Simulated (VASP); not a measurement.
OSZICAR of a VASP run on Cu:

File OSZICAR:
```
       N       E                     dE             d eps       ncg     rms          rms(c)
DAV:   1    -0.641676350268E+02   -0.64168E+02   -0.29984E-03  6096   0.163E+00    0.120E-01
DAV:   2    -0.641712316218E+02   -0.35966E-02   -0.31359E-02  5680   0.547E+00    0.340E-01
DAV:   3    -0.641668284521E+02    0.44032E-02   -0.14699E-02  5700   0.388E+00    0.103E-02
DAV:   4    -0.641668444409E+02   -0.15989E-04   -0.17751E-04  7346   0.169E-01    0.819E-03
DAV:   5    -0.641668474919E+02   -0.30509E-05   -0.38347E-05  5516   0.581E-02    0.614E-03
DAV:   6    -0.641668481547E+02   -0.66286E-06   -0.41608E-06  4794   0.153E-02
   1 F= -.64166848E+02 E0= -.64166661E+02  d E =-.562211E-03
```

Problem. Which electronic solver shows in the log?

Solution. It is blocked Davidson (ALGO = Normal, or the opening steps of other solvers). The INCAR had ALGO = Normal.

Problem. Can the final energy be trusted as converged?

Solution. The run converged. It stopped with EDIFF = 1E-6, NELM = 100 (PBE GGA, plane waves, VASP's PBE PAW potentials (set 64)).

The cell is a thin slab with vacuum, built from Cu (fcc): (210) face.
